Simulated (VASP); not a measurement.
# PbSeS in VASP: single point with PBE

Aim: the single point of PbSeS with PBE.

All numbers are computed with VASP 6.6.1; they aren't measurements. Logs are shortened: lines on timing, memory, paths and dates and some standing lists are left out, and cuts for length are marked.

### Step 1. The slab as given

The cell holds a slab with vacuum, 3 atoms: a = 3.822 Å, b = 3.822 Å, c = 16.340 Å, α = 90.00°, β = 90.00°, γ = 120.00°.

The cell was built by a generator and needn't be a form met in nature.

### Step 2. Single point, PBE, non-collinear spin, zero start, spin-orbit coupling

The input, INCAR:

```
SYSTEM = PbSeS
PREC = Accurate
ENCUT = 520
EDIFF = 1E-6
ISMEAR = -1
SIGMA = 0.05
LREAL = .FALSE.
LASPH = .TRUE.
NELM = 150
ALGO = Normal
ISIF = 2
LWAVE = .FALSE.
LCHARG = .FALSE.
LNONCOLLINEAR = .TRUE.
MAGMOM = 0 0 0 0 0 0 0 0 0
LORBIT = 11
LSORBIT = .TRUE.
GGA_COMPAT = .FALSE.
LORBMOM = .TRUE.
GGA = PE
NBANDS = 39
```

The input, KPOINTS:

```
Automatic mesh
0
G
  6 6 1
  0 0 0
```

The input, POSCAR:

```
PbSeS
1.0
    3.8216113101      0.0000000000      0.0000000000
   -1.9108056551      3.3096124780      0.0000000000
    0.0000000000      0.0000000000     16.3400000000
Pb S Se
1 1 1
Direct
    0.0000000000      0.0000000000      0.5059634483
    0.3333333333      0.6666666667      0.6058194664
    0.3333333333      0.6666666667      0.3882170953
```

Potentials or basis: VASP PAW PBE potentials, release 64 (Pb_d, S, Se).

On the command line:

```sh
$ cat potpaw_PBE.64/Pb_d/POTCAR potpaw_PBE.64/S/POTCAR potpaw_PBE.64/Se/POTCAR > POTCAR
$ mpirun -np 1 vasp_ncl > vasp.out
```

OUTCAR:

```text
SYSTEM = PbSeS
   PREC = Accurate
   ENCUT = 520
   EDIFF = 1E-6
   ISMEAR = -1
   LREAL = .FALSE.
   LASPH = .TRUE.
   NELM = 150
   ISIF = 2
   LNONCOLLINEAR = .TRUE.
   LORBIT = 11
   LSORBIT = .TRUE.
   GGA = PE

 ion  position               nearest neighbor table
   1  0.000  0.000  0.506-   2 2.74   2 2.74   2 2.74   3 2.93   3 2.93   3 2.93
   2  0.333  0.667  0.606-   1 2.74   1 2.74   1 2.74
   3  0.333  0.667  0.388-   1 2.93   1 2.93   1 2.93

  LATTYP: Found a hexagonal cell.
 ALAT       =     3.8216113101
 C/A-ratio  =     4.2756833896

  Lattice vectors:

 A1 = (   3.8216113101,   0.0000000000,   0.0000000000)
 A2 = (  -1.9108056551,   3.3096124780,   0.0000000000)
 A3 = (   0.0000000000,   0.0000000000,  16.3400000000)

Analysis of symmetry for initial positions (statically):
=====================================================================
 Subroutine PRICEL returns:
 Original cell was already a primitive cell.

 Routine SETGRP: Setting up the symmetry group for a
 hexagonal supercell.

 Subroutine GETGRP returns: Found  6 space group operations
 (whereof  6 operations were pure point group operations)
 out of a pool of 24 trial point group operations.

The static configuration has the point symmetry C_3v.

Analysis of symmetry for dynamics (positions and initial velocities):
=====================================================================
 Subroutine PRICEL returns:
 Original cell was already a primitive cell.

 Routine SETGRP: Setting up the symmetry group for a
 hexagonal supercell.

 Subroutine GETGRP returns: Found  6 space group operations
 (whereof  6 operations were pure point group operations)
 out of a pool of 24 trial point group operations.

The dynamic configuration has the point symmetry C_3v.

Analysis of structural, dynamic, and magnetic symmetry:
=====================================================================
 Subroutine PRICEL returns:
 Original cell was already a primitive cell.

 Routine SETGRP: Setting up the symmetry group for a
 hexagonal supercell.

 Subroutine GETGRP returns: Found  6 space group operations
 (whereof  6 operations were pure point group operations)
 out of a pool of 24 trial point group operations.

The overall configuration has the point symmetry C_3v.

 Subroutine INISYM returns: Found  6 space group operations
 (whereof  6 operations are pure point group operations),
 and found     1 'primitive' translations

----------------------------------------------------------------------------------------

                                     Primitive cell

  volume of cell :     206.6692

  direct lattice vectors                    reciprocal lattice vectors
     3.821611310  0.000000000  0.000000000     0.261669730  0.151075089  0.000000000
    -1.910805655  3.309612478  0.000000000     0.000000000  0.302150178  0.000000000
     0.000000000  0.000000000 16.340000000     0.000000000  0.000000000  0.061199510

  length of vectors
     3.821611310  3.821611310 16.340000000     0.302150178  0.302150178  0.061199510

  position of ions in fractional coordinates (direct lattice)
     0.000000000  0.000000000  0.505963448
     0.333333333  0.666666667  0.605819466
     0.333333333  0.666666667  0.388217095

  ion indices of the primitive-cell ions
   primitive index   ion index
                 1           1
                 2           2
                 3           3

----------------------------------------------------------------------------------------

 KPOINTS: Automatic mesh

Automatic generation of k-mesh.
 Grid dimensions read from file:
 generate k-points for:    6    6    1

 Generating k-lattice:

  Cartesian coordinates                     Fractional coordinates (reciprocal lattice)
     0.043611622  0.025179182  0.000000000     0.166666667  0.000000000  0.000000000
     0.000000000  0.050358363  0.000000000     0.000000000  0.166666667  0.000000000
     0.000000000  0.000000000  0.061199510     0.000000000  0.000000000  1.000000000

  Length of vectors
     0.050358363  0.050358363  0.061199510

  Shift w.r.t. Gamma in fractional coordinates (k-lattice)
     0.000000000  0.000000000  0.000000000

 Subroutine IBZKPT returns following result:
 ===========================================

 Found     10 irreducible k-points:

 Following reciprocal coordinates:
            Coordinates               Weight
  0.000000  0.000000  0.000000      1.000000
  0.166667  0.000000  0.000000      3.000000
 -0.166667 -0.000000  0.000000      3.000000
  0.333333  0.000000  0.000000      3.000000
 -0.333333 -0.000000  0.000000      3.000000
  0.500000  0.000000  0.000000      3.000000
  0.166667  0.166667  0.000000      6.000000
  0.333333  0.166667  0.000000      6.000000
[... 27 lines left out ...]
   ISYM   =      2    0-nonsym 1-usesym 2-fastsym
   POTIM  = 0.5000    time-step for ionic-motion
   TEBEG  =    0.0;   TEEND  =   0.0 temperature during run
   PSTRESS=    0.0 pullay stress
   NELECT =      26.0000    total number of electrons
   NUPDOWN=      -1.0000    fix difference up-down
   EMIN   =  10.00;   EMAX   =-10.00  energy-range for DOS
   EFERMI =   0.00;   METHOD = LEGACY
   ISMEAR =    -1;   SIGMA  =   0.05  broadening in eV -4-tet -1-fermi 0-gaus
   EFERMI_NEDOS =   21; number of points for ismear=-14 and -15
   IALGO  =     38    algorithm
   IMIX   =      4    mixing-type and parameters
     AMIX     =   0.40;   BMIX     =  1.00
     AMIX_MAG =   1.60;   BMIX_MAG =  1.00
  volume/ion in A,a.u.               =      68.89       464.89
  Fermi-wavevector in a.u.,A,eV,Ry     =   0.820303  1.550147  9.155309  0.672896
  Thomas-Fermi vector in A             =   1.931261
   LORBIT       =     11    0 simple, 1 ext, 2 COOP (PROOUT), +10 PAW based schemes
   GGA     = PE    functional components
   LHFCALC =     F    Hartree Fock is set to
   AEXX    =    0.0000 exact exchange contribution
   IVDW    =     0    specifies the selected vdW correction
   LEPSILON=     F    determine dielectric tensor
   LRPA    =     F    only Hartree local field effects (RPA)
  energy-cutoff  :      520.00
  volume of cell :      206.67
 maximum number of plane-waves:     11176
   NGX = 15   NGY = 15   NGZ = 61

 number of electron      26.0000000 magnetization       0.0000000      0.0000000      0.0000000

 number of electron      26.0000001 magnetization       0.0000000     -0.0000000      0.0000000

 number of electron      26.0000001 magnetization       0.0000000     -0.0000000     -0.0000000

 Free energy of the ion-electron system (eV)
  ---------------------------------------------------
  ext. energy  EPLUGINS =         0.00000000
  ---------------------------------------------------
  free energy    TOTEN  =       -10.98056084 eV

  energy without entropy =      -10.96281042  energy(sigma->0) =      -10.97168563

 E-fermi :  -2.1814     XC(G=0):  -4.2792

 val. band max:       -2.1994938353   @ k =   0.1667   0.0000   0.0000
 cond. band min:      -2.0351037260   @ k =   0.3333   0.0000   0.0000
 fundamental gap:      0.1643901093
 Fermi energy:        -2.1814150393

 k-point     1 :       0.0000    0.0000    0.0000
  band No.  band energies     occupation
      1     -20.3108      1.00000
      2     -20.3108      1.00000
      3     -20.2338      1.00000
      4     -20.2338      1.00000
      5     -17.7962      1.00000
      6     -17.7962      1.00000
[... 399 lines left out ...]
     37       6.3677      0.00000
     38       6.4210      0.00000
 [bands above 38 left out]

------------------------ aborting loop because EDIFF is reached ----------------------------------------

  FORCE on cell =-STRESS in cart. coord.  units (eV):
  Direction    XX          YY          ZZ          XY          YZ          ZX
  --------------------------------------------------------------------------------------
  -------------------------------------------------------------------------------------
  Total        0.0794793      0.0794793     -0.3819981     -0.0000000      0.0000000     -0.0000000
  in kB        0.6161531      0.6161531     -2.9613931     -0.0000000      0.0000000     -0.0000000
  external PRESSURE =      -0.5763623 kB  Pullay stress =       0.0000000 kB

 VOLUME and BASIS-vectors are now :
 -----------------------------------------------------------------------------
  energy-cutoff  :      520.00
  volume of cell :      206.67
      direct lattice vectors                 reciprocal lattice vectors
     3.821611310  0.000000000  0.000000000     0.261669730  0.151075089  0.000000000
    -1.910805655  3.309612478  0.000000000     0.000000000  0.302150178  0.000000000
     0.000000000  0.000000000 16.340000000     0.000000000  0.000000000  0.061199510

 POSITION                                       TOTAL-FORCE (eV/Angst)
 -----------------------------------------------------------------------------------
      0.00000      0.00000      8.26744         0.000000     -0.000000     -0.081103
     -0.00000      2.20641      9.89909         0.000000      0.000000     -0.057492
     -0.00000      2.20641      6.34347        -0.000000     -0.000000      0.138596
 -----------------------------------------------------------------------------------
    total drift:                                0.000000     -0.000000      0.000219

  FREE ENERGIE OF THE ION-ELECTRON SYSTEM (eV)
  ---------------------------------------------------
  free  energy   TOTEN  =       -10.9805608385 eV

  energy  without entropy=      -10.9628104173  energy(sigma->0) =      -10.97168563

 orbital moment (x)

 # of ion     p       d       tot
 ----------------------------------------
  1        -0.000  -0.000  -0.000
  2         0.000   0.000   0.000
  3        -0.000  -0.000  -0.000
 ----------------------------------------
            0.000  -0.000   0.000

 orbital moment (y)

 # of ion     p       d       tot
 ----------------------------------------
  1         0.000   0.000   0.000
  2        -0.000   0.000  -0.000
  3         0.000   0.000   0.000
 ----------------------------------------
            0.000   0.000   0.000

 orbital moment (z)

 # of ion     p       d       tot
 ----------------------------------------
  1        -0.000   0.000  -0.000
  2         0.000   0.000   0.000
  3         0.000   0.000   0.000
 ----------------------------------------
           -0.000   0.000  -0.000

 Spin-Orbit-Coupling matrix elements

 Ion:    1  E_soc:     -0.8667215
 l=   1
     0.0000000    -0.0775953    -0.0782709
    -0.0775953     0.0000000    -0.0775953
    -0.0782709    -0.0775953     0.0000000
 l=   2
     0.0000000    -0.0132499     0.0000000    -0.0132499    -0.0541291
    -0.0132499     0.0000000    -0.0397443    -0.0132818    -0.0132499
     0.0000000    -0.0397443     0.0000000    -0.0397443     0.0000000
    -0.0132499    -0.0132818    -0.0397443     0.0000000    -0.0132499
    -0.0541291    -0.0132499     0.0000000    -0.0132499     0.0000000
 l=   3
     0.0000000     0.0000000     0.0000000     0.0000000     0.0000000     0.0000000     0.0000000
     0.0000000     0.0000000     0.0000000     0.0000000     0.0000000     0.0000000     0.0000000
     0.0000000     0.0000000     0.0000000     0.0000000     0.0000000     0.0000000     0.0000000
     0.0000000     0.0000000     0.0000000     0.0000000     0.0000000     0.0000000     0.0000000
[... 29 lines left out ...]
 l=   2
     0.0000000     0.0000005     0.0000000     0.0000005     0.0000011
     0.0000005     0.0000000     0.0000021     0.0000043     0.0000005
     0.0000000     0.0000021     0.0000000     0.0000021     0.0000000
     0.0000005     0.0000043     0.0000021     0.0000000     0.0000005
     0.0000011     0.0000005     0.0000000     0.0000005     0.0000000
 l=   3
     0.0000000     0.0000000     0.0000000     0.0000000     0.0000000     0.0000000     0.0000000
     0.0000000     0.0000000     0.0000000     0.0000000     0.0000000     0.0000000     0.0000000
     0.0000000     0.0000000     0.0000000     0.0000000     0.0000000     0.0000000     0.0000000
     0.0000000     0.0000000     0.0000000     0.0000000     0.0000000     0.0000000     0.0000000
     0.0000000     0.0000000     0.0000000     0.0000000     0.0000000     0.0000000     0.0000000
     0.0000000     0.0000000     0.0000000     0.0000000     0.0000000     0.0000000     0.0000000
     0.0000000     0.0000000     0.0000000     0.0000000     0.0000000     0.0000000     0.0000000

 total charge

# of ion       s       p       d       tot
------------------------------------------
    1        1.254   0.740   9.877  11.870
    2        1.377   2.258   0.000   3.636
    3        1.497   2.206   0.017   3.720
--------------------------------------------------
tot          4.128   5.205   9.893  19.226

 magnetization (x)

# of ion       s       p       d       tot
------------------------------------------
    1        0.000   0.000  -0.000  -0.000
    2        0.000  -0.000   0.000  -0.000
    3        0.000   0.000   0.000   0.000
--------------------------------------------------
tot          0.000   0.000   0.000   0.000

 magnetization (y)

# of ion       s       p       d       tot
------------------------------------------
    1        0.000   0.000   0.000   0.000
    2        0.000   0.000   0.000   0.000
    3        0.000   0.000   0.000   0.000
--------------------------------------------------
tot          0.000   0.000   0.000   0.000

 magnetization (z)

# of ion       s       p       d       tot
------------------------------------------
    1        0.000   0.000   0.000   0.000
    2        0.000   0.000   0.000   0.000
    3        0.000   0.000   0.000   0.000
--------------------------------------------------
tot          0.000   0.000   0.000   0.000
```

It took 2.2 min on 1 thread of Intel Xeon 6975P-C (Granite Rapids), shared host; peak memory 0.78 GiB.

What came out:

```
Free energy                                           : -10.9806 eV
Largest force                                         : 0.139 eV/Å
Net moment                                            : 0.00 μB per cell
Valence electrons inside the program's atomic spheres : Pb 11.87; S 3.64; Se 3.72
```

Forces in eV/Å, atoms in the order of the input:
```
Pb   0.000  0.000 -0.081
S    0.000  0.000 -0.057
Se   0.000  0.000  0.139
```

Moments on the atoms (μB; x, y, z):
```
Pb  0.00 0.00 0.00
S   0.00 0.00 0.00
Se  0.00 0.00 0.00
```
